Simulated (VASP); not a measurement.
# GeBr2 (CdI2 type (invented)) in VASP: further runs

The runs below take GeBr2 (CdI2 type (invented)) through single point, relaxation of cell and atoms, with LDA.

Program: VASP 6.6.1. These are calculated values, not measurements. Logs are shortened: lines on timing, memory, paths and dates and some standing lists are left out, and cuts for length are marked.

### Step 1. The cell of the first run

Symmetry: C2/m, No. 12, monoclinic system. Conventional cell: a = 6.792 Å, b = 3.941 Å, c = 6.112 Å, α = 90.00°, β = 90.00°, γ = 90.00°. Within 3.7 Å of Ge (site symmetry 2/m) lie 6 Br at 2.77 Å. Within 4.0 Å of Br (site symmetry m) lie 3 Ge at 2.77 Å and 12 Br at 3.70 to 3.94 Å.

### Step 2. Single point, LDA (strain xx of +0.005, then relaxed in part)

INCAR reads:

```
SYSTEM = GeBr2
ALGO = Normal ; EDIFF = 1E-7
ENCUT = 520 ; GGA = CA
ISIF = 2 ; ISMEAR = 0
LASPH = .True. ; LCHARG = .True.
LELF = .True. ; LREAL = .False.
LVHAR = .True. ; LWAVE = .False.
NBANDS = 21 ; NELM = 80
PREC = Accurate ; SIGMA = 0.01
```

KPOINTS reads:

```
k-points
0
Gamma
  6 6 4
  0 0 0
```

POSCAR reads:

```
GeBr2
1.0
    3.9408147390      0.0000002991      0.0000000000
   -1.9704076272      3.3958661944      0.0000000000
    0.0000000000      0.0000000000      6.1115821580
Ge Br
1 2
Direct
    0.0000000000      0.0000000000      0.0000000000
    0.3338218668      0.6676437336      0.2605375220
    0.6661781332      0.3323562664      0.7394624780
```

Potentials or basis: VASP PAW LDA potentials, release 64 (Ge_d, Br).

Command:

```bash
$ cat potpaw_LDA.64/Ge_d/POTCAR potpaw_LDA.64/Br/POTCAR > POTCAR
$ mpirun -np 1 vasp_std > vasp.out
```

OUTCAR:

```text
SYSTEM = GeBr2
   EDIFF = 1E-7
   ENCUT = 520
   GGA = CA
   ISIF = 2
   ISMEAR = 0
   LASPH = .True.
   LREAL = .False.
   NELM = 80
   PREC = Accurate

 ion  position               nearest neighbor table
   1  0.000  0.000  0.000-   2 2.77   3 2.77   3 2.77   2 2.77   3 2.77   2 2.77
   2  0.334  0.668  0.261-   1 2.77   1 2.77   1 2.77
   3  0.666  0.332  0.739-   1 2.77   1 2.77   1 2.77

  Warning from LATTYP: Monoclinic adjustment (A1->A3, A2->A1, A3->A2)!
  LATTYP: Found a base centered orthorhombic cell.
 ALAT       =     3.9408147390
 B/A-ratio  =     1.7234336394
 C/A-ratio  =     1.5508422909

  Lattice vectors:

 A1 = (   1.9704076272,  -3.3958661944,   0.0000000000)
 A2 = (   1.9704071118,   3.3958664935,   0.0000000000)
 A3 = (   0.0000000000,   0.0000000000,   6.1115821580)

Analysis of symmetry for initial positions (statically):
=====================================================================
 Subroutine PRICEL returns:
 Original cell was already a primitive cell.

 Routine SETGRP: Setting up the symmetry group for a
 base centered orthorhombic supercell.

 Subroutine GETGRP returns: Found  4 space group operations
 (whereof  4 operations were pure point group operations)
 out of a pool of  8 trial point group operations.

The static configuration has the point symmetry C_2h.

Analysis of symmetry for dynamics (positions and initial velocities):
=====================================================================
 Subroutine PRICEL returns:
 Original cell was already a primitive cell.

 Routine SETGRP: Setting up the symmetry group for a
 base centered orthorhombic supercell.

 Subroutine GETGRP returns: Found  4 space group operations
 (whereof  4 operations were pure point group operations)
 out of a pool of  8 trial point group operations.

The dynamic configuration has the point symmetry C_2h.

 Subroutine INISYM returns: Found  4 space group operations
 (whereof  4 operations are pure point group operations),
 and found     1 'primitive' translations

----------------------------------------------------------------------------------------

                                     Primitive cell

  volume of cell :      81.7881

  direct lattice vectors                    reciprocal lattice vectors
     3.940814739  0.000000299  0.000000000     0.253754622  0.147237852  0.000000000
    -1.970407627  3.395866194  0.000000000    -0.000000022  0.294475665  0.000000000
     0.000000000  0.000000000  6.111582158     0.000000000  0.000000000  0.163623751

  length of vectors
     3.940814739  3.926119385  6.111582158     0.293377561  0.294475665  0.163623751

  position of ions in fractional coordinates (direct lattice)
     0.000000000  0.000000000  0.000000000
     0.333821867  0.667643734  0.260537522
     0.666178133  0.332356266  0.739462478

  ion indices of the primitive-cell ions
   primitive index   ion index
                 1           1
                 2           2
                 3           3

----------------------------------------------------------------------------------------

 KPOINTS: k-points

Automatic generation of k-mesh.
 Grid dimensions read from file:
 generate k-points for:    6    6    4

 Generating k-lattice:

  Cartesian coordinates                     Fractional coordinates (reciprocal lattice)
     0.042292437  0.024539642  0.000000000     0.166666667  0.000000000  0.000000000
    -0.000000004  0.049079278  0.000000000    -0.000000000  0.166666667  0.000000000
     0.000000000  0.000000000  0.040905938     0.000000000  0.000000000  0.250000000

  Length of vectors
     0.048896260  0.049079278  0.040905938

  Shift w.r.t. Gamma in fractional coordinates (k-lattice)
     0.000000000  0.000000000  0.000000000

 Subroutine IBZKPT returns following result:
 ===========================================

 Found     47 irreducible k-points:

 Following reciprocal coordinates:
            Coordinates               Weight
  0.000000  0.000000  0.000000      1.000000
  0.166667  0.000000  0.000000      4.000000
  0.333333  0.000000  0.000000      4.000000
  0.500000  0.000000  0.000000      2.000000
 -0.000000  0.166667  0.000000      2.000000
  0.166667  0.166667  0.000000      4.000000
[... 16 lines left out ...]
 -0.166667 -0.166667  0.250000      4.000000
  0.333333  0.166667  0.250000      4.000000
 [... further k-points ...]
   k-points           NKPTS =     47   k-points in BZ     NKDIM =     47   number of bands    NBANDS=     21
   number of dos      NEDOS =    301   number of ions     NIONS =      3
   total plane-waves  NPLWV =  43200
   dimension x,y,z NGX =    30 NGY =   30 NGZ =   48
   dimension x,y,z NGXF=    60 NGYF=   60 NGZF=   96
   ions per type =               1   2
   NGX,Y,Z   is equivalent  to a cutoff of  12.66, 12.70, 13.06 a.u.
   NGXF,Y,Z  is equivalent  to a cutoff of  25.31, 25.41, 26.11 a.u.
 SYSTEM =  GeBr2
   PREC   = accura    normal or accurate (medium, high low for compatibility)
   ISTART =      0    job   : 0-new  1-cont  2-samecut
   ICHARG =      2    charge: 1-file 2-atom 10-const
   ISPIN  =      1    spin polarized calculation?
   LNONCOLLINEAR =      F non collinear calculations
   LSORBIT =      F    spin-orbit coupling
   LASPH  =      T    aspherical Exc in radial PAW
   ENCUT  =  520.0 eV  38.22 Ry    6.18 a.u.   7.33  7.30 11.36*2*pi/ulx,y,z
   NELM   =     80;   NELMIN=  2; NELMDL= -5     # of ELM steps
   EDIFF  = 0.1E-06   stopping-criterion for ELM
   LREAL  =      F    real-space projection
   EDIFFG = 0.1E-05   stopping-criterion for IOM
   NSW    =      0    number of steps for IOM
   IBRION =     -1    ionic relax: 0-MD 1-quasi-New 2-CG
   NFREE  =      0    steps in history (QN), initial steepest desc. (CG)
   ISIF   =      2    stress and relaxation
   ISYM   =      2    0-nonsym 1-usesym 2-fastsym
   POTIM  = 0.5000    time-step for ionic-motion
   TEBEG  =    0.0;   TEEND  =   0.0 temperature during run
   PSTRESS=    0.0 pullay stress
   NELECT =      28.0000    total number of electrons
   NUPDOWN=      -1.0000    fix difference up-down
   EMIN   =  10.00;   EMAX   =-10.00  energy-range for DOS
   EFERMI =   0.00;   METHOD = LEGACY
   ISMEAR =     0;   SIGMA  =   0.01  broadening in eV -4-tet -1-fermi 0-gaus
   EFERMI_NEDOS =   21; number of points for ismear=-14 and -15
   IALGO  =     38    algorithm
   IMIX   =      4    mixing-type and parameters
     AMIX     =   0.40;   BMIX     =  1.00
     AMIX_MAG =   1.60;   BMIX_MAG =  1.00
  volume/ion in A,a.u.               =      27.26       183.98
  Fermi-wavevector in a.u.,A,eV,Ry     =   1.145242  2.164194 17.845132  1.311580
  Thomas-Fermi vector in A             =   2.281932
   LORBIT       =      0    0 simple, 1 ext, 2 COOP (PROOUT), +10 PAW based schemes
   GGA     = CA    functional components
   LHFCALC =     F    Hartree Fock is set to
   AEXX    =    0.0000 exact exchange contribution
   IVDW    =     0    specifies the selected vdW correction
   LEPSILON=     F    determine dielectric tensor
   LRPA    =     F    only Hartree local field effects (RPA)
 non-spin polarized calculation
 Gauss-broadening in eV      SIGMA  =   0.01
  energy-cutoff  :      520.00
  volume of cell :       81.79
 maximum number of plane-waves:      2229
 NGX is ok and might be reduce to    30
   NGX = 15   NGY = 15   NGZ = 23

 number of electron      28.0000004 magnetization

 Free energy of the ion-electron system (eV)
  ---------------------------------------------------
  ext. energy  EPLUGINS =         0.00000000
  ---------------------------------------------------
  free energy    TOTEN  =       -11.07643344 eV

  energy without entropy =      -11.07643344  energy(sigma->0) =      -11.07643344

 E-fermi :   1.9671     XC(G=0):  -9.3376

 val. band max:        1.9258734273   @ k =   0.0000   0.0000   0.5000
 cond. band min:       3.7818060061   @ k =   0.0000   0.0000   0.5000
 fundamental gap:      1.8559325788
 Fermi energy:         1.9670801170

 k-point     1 :       0.0000    0.0000    0.0000
  band No.  band energies     occupation
      1     -22.3237      2.00000
      2     -22.3232      2.00000
      3     -22.3190      2.00000
      4     -22.3163      2.00000
      5     -22.3160      2.00000
      6     -13.2650      2.00000
[... 13 lines left out ...]
     20      10.8359      0.00000
     21      10.9109      0.00000

 k-point     2 :       0.1667    0.0000    0.0000
  band No.  band energies     occupation
      1     -22.3252      2.00000
      2     -22.3226      2.00000
      3     -22.3182      2.00000
      4     -22.3164      2.00000
      5     -22.3155      2.00000
      6     -13.1152      2.00000
[... 13 lines left out ...]
     20      10.3390      0.00000
     21      11.2313      0.00000

 k-point     3 :       0.3333    0.0000    0.0000
  band No.  band energies     occupation
      1     -22.3287      2.00000
      2     -22.3219      2.00000
      3     -22.3182      2.00000
      4     -22.3152      2.00000
      5     -22.3134      2.00000
      6     -12.7540      2.00000
[... 13 lines left out ...]
     20      11.2347      0.00000
     21      12.4362      0.00000

 k-point     4 :       0.5000    0.0000    0.0000
  band No.  band energies     occupation
      1     -22.3305      2.00000
      2     -22.3218      2.00000
      3     -22.3185      2.00000
      4     -22.3141      2.00000
      5     -22.3121      2.00000
      6     -12.4927      2.00000
[... 13 lines left out ...]
     20      12.1998      0.00000
     21      13.7595      0.00000

 k-point     5 :      -0.0000    0.1667    0.0000
  band No.  band energies     occupation
      1     -22.3249      2.00000
      2     -22.3229      2.00000
      3     -22.3183      2.00000
      4     -22.3165      2.00000
      5     -22.3153      2.00000
      6     -13.1136      2.00000
[... 13 lines left out ...]
     20      10.3322      0.00000
     21      11.1849      0.00000

 k-point     6 :       0.1667    0.1667    0.0000
  band No.  band energies     occupation
      1     -22.3269      2.00000
      2     -22.3228      2.00000
      3     -22.3172      2.00000
      4     -22.3168      2.00000
      5     -22.3138      2.00000
      6     -12.8549      2.00000
[... 13 lines left out ...]
     20      10.8856      0.00000
     21      12.0751      0.00000

 k-point     7 :       0.3333    0.1667    0.0000
  band No.  band energies     occupation
      1     -22.3288      2.00000
      2     -22.3231      2.00000
      3     -22.3173      2.00000
      4     -22.3151      2.00000
      5     -22.3128      2.00000
      6     -12.5139      2.00000
[... 13 lines left out ...]
     20      11.1408      0.00000
     21      12.9889      0.00000
[... 291 lines left out ...]
      1     -22.3249      2.00000
      2     -22.3229      2.00000
      3     -22.3183      2.00000
      4     -22.3165      2.00000
      5     -22.3153      2.00000
      6     -13.0328      2.00000
[... 13 lines left out ...]
     20       9.9703      0.00000
     21      10.7742      0.00000

 k-point    21 :       0.0000   -0.1667    0.2500
  band No.  band energies     occupation
      1     -22.3249      2.00000
      2     -22.3229      2.00000
      3     -22.3183      2.00000
      4     -22.3165      2.00000
      5     -22.3153      2.00000
      6     -13.0324      2.00000
[... 13 lines left out ...]
     20      10.5908      0.00000
     21      11.3010      0.00000

 k-point    22 :       0.1667    0.1667    0.2500
  band No.  band energies     occupation
      1     -22.3269      2.00000
      2     -22.3228      2.00000
      3     -22.3172      2.00000
      4     -22.3168      2.00000
      5     -22.3138      2.00000
      6     -12.7878      2.00000
[... 13 lines left out ...]
     20      10.7398      0.00000
     21      10.9458      0.00000

 k-point    23 :      -0.1667   -0.1667    0.2500
  band No.  band energies     occupation
      1     -22.3269      2.00000
      2     -22.3228      2.00000
      3     -22.3172      2.00000
      4     -22.3168      2.00000
      5     -22.3138      2.00000
      6     -12.7888      2.00000
[... 13 lines left out ...]
     20      10.7656      0.00000
     21      10.9482      0.00000

 k-point    24 :       0.3333    0.1667    0.2500
  band No.  band energies     occupation
      1     -22.3288      2.00000
      2     -22.3231      2.00000
      3     -22.3173      2.00000
      4     -22.3151      2.00000
      5     -22.3128      2.00000
      6     -12.4739      2.00000
[... 13 lines left out ...]
     20      11.3891      0.00000
     21      12.2405      0.00000

 [... further k-points ...]

------------------------ aborting loop because EDIFF is reached ----------------------------------------

  FORCE on cell =-STRESS in cart. coord.  units (eV):
  Direction    XX          YY          ZZ          XY          YZ          ZX
  --------------------------------------------------------------------------------------
  -------------------------------------------------------------------------------------
  Total       -0.0815406      0.0094105      0.0066348     -0.0000000      0.0121031     -0.0000000
  in kB       -1.5973291      0.1843462      0.1299710     -0.0000001      0.2370918     -0.0000000
  external PRESSURE =      -0.4276706 kB  Pullay stress =       0.0000000 kB

 VOLUME and BASIS-vectors are now :
 -----------------------------------------------------------------------------
  energy-cutoff  :      520.00
  volume of cell :       81.79
      direct lattice vectors                 reciprocal lattice vectors
     3.940814739  0.000000299  0.000000000     0.253754622  0.147237852  0.000000000
    -1.970407627  3.395866194  0.000000000    -0.000000022  0.294475665  0.000000000
     0.000000000  0.000000000  6.111582158     0.000000000  0.000000000  0.163623751

 POSITION                                       TOTAL-FORCE (eV/Angst)
 -----------------------------------------------------------------------------------
      0.00000      0.00000      0.00000        -0.000000      0.000000      0.000000
     -0.00000      2.26723      1.59230        -0.000000      0.000934      0.015922
      1.97041      1.12864      4.51929         0.000000     -0.000934     -0.015922
 -----------------------------------------------------------------------------------
    total drift:                               -0.000000     -0.000000      0.000000

  FREE ENERGIE OF THE ION-ELECTRON SYSTEM (eV)
  ---------------------------------------------------
  free  energy   TOTEN  =       -11.0764334442 eV

  energy  without entropy=      -11.0764334442  energy(sigma->0) =      -11.07643344
```

It took 48 s on 1 thread of AMD EPYC 7R13 (Zen 3), shared host; peak memory 0.18 GiB.

What came out:

```yaml
Free_energy: -11.0764 eV
Pressure: 0.0 GPa
Largest_force: 0.016 eV/Å
Band_gap_on_the_k_mesh: 1.86 eV
```

Forces on the atoms (eV/Å):
```
Ge   0.000  0.000  0.000
Br   0.000  0.001  0.016
Br   0.000 -0.001 -0.016
```

Stress tensor (GPa, compression positive):
```
-0.16  0.00  0.00
 0.00  0.02  0.02
 0.00  0.02  0.01
```

Caveat: the cell differs from its parent crystal (strain xx of +0.005, then relaxed in part).

### Step 3. Single point, LDA

This run uses another cell than the first one, of 27.12 Å³/atom.

INCAR reads:

```
ALGO = Normal ; EDIFF = 1E-6
ENCUT = 520 ; ISIF = 2
ISMEAR = 0 ; LASPH = True
LCHARG = False ; LREAL = False
LWAVE = False ; NBANDS = 21
NELM = 60 ; PREC = Accurate
SIGMA = 0.02
```

KPOINTS reads:

```
k-points
0
Gamma
  9 9 6
```

POSCAR reads:

```
GeBr2
1.0
    3.9209652486      0.0000002975      0.0000000000
   -1.9604828820      3.3956553638      0.0000000000
    0.0000000000      0.0000000000      6.1098990797
Ge Br
1 2
Direct
    0.0000000000      0.0000000000      0.0000000000
    0.3333333333      0.6666666667      0.2612869179
    0.6666666667      0.3333333333      0.7387130821
```

Potentials or basis: VASP PAW LDA potentials, release 64 (Ge_d, Br).

Command:

```bash
$ cat potpaw_LDA.64/Ge_d/POTCAR potpaw_LDA.64/Br/POTCAR > POTCAR
$ mpirun -np 1 vasp_std > vasp.out
```

Wall time 53 s (1 thread of AMD EPYC 7R13 (Zen 3), shared host); peak memory 0.2 GiB.

Results (log left out):

```
Free energy            : -11.0774 eV
Pressure               : 0.1 GPa
Largest force          : 0.014 eV/Å
Band gap on the k mesh : 1.85 eV
```

Forces in eV/Å, atoms in the order of the input:
```
Ge   0.000  0.000  0.000
Br   0.000  0.000  0.014
Br   0.000  0.000 -0.014
```

Levels at points of the mesh, in eV from the valence-band top:
```tsv
k point	band 12	band 13	band 14	band 15	band 16	band 17
(0.00, 0.00, 0.00)	-1.73	-1.44	-1.41	2.19	3.37	3.37
(0.00, 0.00, 0.50)	-1.57	-1.57	0.00	1.85	3.16	3.16
```

Caveat: an odd mesh through Γ misses points on the zone boundary, where band edges can lie.

### Step 4. Relaxation of cell and atoms, LDA

INCAR reads:

```
SYSTEM = GeBr2
PREC     = Accurate       ! precision mode
ENCUT    = 600            ! plane-wave cutoff, eV
EDIFF    = 1E-7           ! SCF threshold, eV
ISMEAR   = 0              ! smearing method
SIGMA    = 0.02           ! smearing width, eV
LREAL    = .False.        ! projectors in reciprocal space
LASPH    = .True.         ! aspherical terms in the spheres
NELM     = 80             ! most SCF steps
ALGO     = Normal         ! electronic algorithm
ISIF     = 3              ! what is computed and relaxed
LWAVE    = .False.        ! write WAVECAR
LCHARG   = .False.        ! write CHGCAR
IBRION   = 2              ! ionic algorithm
NSW      = 100            ! ionic steps
EDIFFG   = -0.005         ! ionic threshold
```

KPOINTS reads:

```
Automatic mesh
0
Gamma
  9 9 6
  0 0 0
```

POSCAR reads:

```
GeBr2
1.0
    3.9112923981      0.0000002968      0.0000000000
   -1.9556464561      3.3872784300      0.0000000000
    0.0000000000      0.0000000000      6.1624676284
Ge Br
1 2
Direct
    0.0000000000      0.0000000000      0.0000000000
    0.3333333333      0.6666666667      0.2600254600
    0.6666666667      0.3333333333      0.7399745400
```

Command:

```bash
$ cat potpaw_LDA.64/Ge_d/POTCAR potpaw_LDA.64/Br/POTCAR > POTCAR
$ mpirun -np 1 vasp_std > vasp.out
```

Run time: 7 min. Hardware: 1 thread of AMD EPYC 7R13 (Zen 3), shared host; peak memory 0.24 GiB.

It converged, with:

```yaml
Free_energy: -11.0775 eV
Relaxed_volume: 27.18 Å³/atom
Relaxed_cell: a = 3.922 Å, b = 3.922 Å, c = 6.121 Å, α = 90.00°, β = 90.00°, γ = 120.00°
Space_group_after_relaxing_to_0.1_Å: P-3m1 (No. 164)
Energy_gained_by_relaxing: 0.2 meV/atom
Ionic_steps: 11
Pressure_after_relaxing: 0.0 GPa
Band_gap_on_the_k_mesh: 1.85 eV
```

Step by step:
```csv
step,energy change (eV),largest force (eV/Å),pressure (GPa),volume (Å³)
1,0.0000,0.0205,0.11,81.64
2,-0.0002,0.0033,-0.04,81.86
3,-0.0002,0.0001,-0.05,81.90
4,-0.0002,0.0071,-0.10,81.99
5,-0.0002,0.0030,-0.09,81.94
6,-0.0003,0.0015,-0.08,81.89
7,-0.0004,0.0101,-0.05,81.79
8,-0.0005,0.0152,0.02,81.65
9,-0.0005,0.0161,0.03,81.62
10,-0.0005,0.0112,0.02,81.60
11,-0.0005,0.0012,0.00,81.54
```

Final structure:
```
Ge Br
1.0
     3.92196    0.00000    0.00000
    -1.96098    3.39652    0.00000
     0.00000    0.00000    6.12111
Ge Br
1 2
Direct
  0.00000 0.00000 0.00000
  0.33333 0.66667 0.26121
  0.66667 0.33333 0.73879
```

Levels at points of the mesh, in eV from the valence-band top:
```tsv
k point	band 11	band 12	band 13	band 14	band 15	band 16	band 17	band 18
(0.00, 0.00, 0.00)	-1.72	-1.72	-1.43	-1.41	2.20	3.37	3.37	7.34
(0.00, 0.00, 0.50)	-1.86	-1.56	-1.56	0.00	1.85	3.16	3.16	7.23
```

Caveat: an odd mesh through Γ misses points on the zone boundary, where band edges can lie.

### Step 5. Overview

```csv
task,cell,k mesh,cutoff (eV),smearing,gap on the mesh (eV),pressure (GPa),largest force (eV/Å)
single point,"a = 3.941, b = 3.926, c = 6.112 Å, angles 90.0, 90.0, 120.1°, 3 atoms",6 × 6 × 4,520,gaussian 0.01 eV,1.86,0.0,0.02
single point,"a = 3.921, b = 3.921, c = 6.110 Å, angles 90.0, 90.0, 120.0°, 3 atoms",9 × 9 × 6,520,gaussian 0.02 eV,1.85,0.1,0.01
relaxation of cell and atoms,"relaxed from a = 3.911, b = 3.911, c = 6.162 Å, angles 90.0, 90.0, 120.0°, 3 atoms",9 × 9 × 6,600,gaussian 0.02 eV,1.85,0.0,-
```

Alike in all rows: level LDA; potentials or basis VASP PAW LDA potentials, release 64 (Ge_d, Br); no spin polarisation.

Caveats: an odd mesh through Γ misses points on the zone boundary, where band edges can lie (at least some runs).

Absolute energies hang on the potentials; compare differences alone.
